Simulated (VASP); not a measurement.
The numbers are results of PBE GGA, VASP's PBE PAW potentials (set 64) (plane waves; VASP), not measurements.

VASP ran on this input.

### INCAR
```
SYSTEM = Mg16
PREC = Normal; ENCUT = 400; LREAL = .FALSE.
LASPH = .TRUE.
EDIFF = 1E-5; NELM = 100; NELMIN = 4
ALGO = Normal
ISMEAR = 1; SIGMA = 0.1
GGA = PE
IBRION = 2; NSW = 50; ISIF = 2
EDIFFG = -0.03
LWAVE = .TRUE.; LCHARG = .FALSE.
DIPOL = 0.5 0.5 0.5
LDIPOL = .TRUE.; IDIPOL = 3
```

KPOINTS:
```
Automatic mesh
0
Gamma
5 5 1
0 0 0
```

POSCAR:
```
Mg16
1.0
  6.4205937559   0.0000000000   0.0000000000
  3.2102963779   5.5603973417   0.0000000000
  0.0000000000   0.0000000000  21.4107702328
Mg
16
direct
 -0.1666670000   0.3333330000   0.3208800000
  0.3333330000   0.3333330000   0.3208800000
 -0.1666670000   0.8333330000   0.3208800000
  0.3333330000   0.8333330000   0.3208800000
  0.0000000000   0.0000000000   0.4402930000
  0.5000000000   0.0000000000   0.4402930000
  0.0000000000   0.5000000000   0.4402930000
  0.5000000000   0.5000000000   0.4402930000
 -0.1666670000   0.3333330000   0.5597070000
  0.3333330000   0.3333330000   0.5597070000
 -0.1666670000   0.8333330000   0.5597070000
  0.3333330000   0.8333330000   0.5597070000
  0.0000000000   0.0000000000   0.6791200000
  0.5000000000   0.0000000000   0.6791200000
  0.0000000000   0.5000000000   0.6791200000
  0.5000000000   0.5000000000   0.6791200000
```

POTCAR, in this order: Mg (PBE.64 set). Program: vasp_std.

Question: What will the output report for the number of irreducible k-points (NKPTS), largest plane-wave count, number of space-group operations, FFT grid (NGX, NGY, NGZ)?

Answer: 
```json
{
  "number of irreducible k-points (NKPTS)": "5",
  "largest_plane_wave_count": "13977",
  "number_of_space_group_operations": "12",
  "FFT grid (NGX, NGY, NGZ)": "32 × 32 × 108"
}
```

The cell is a thin slab with vacuum, built from Mg (hcp): (001) face.
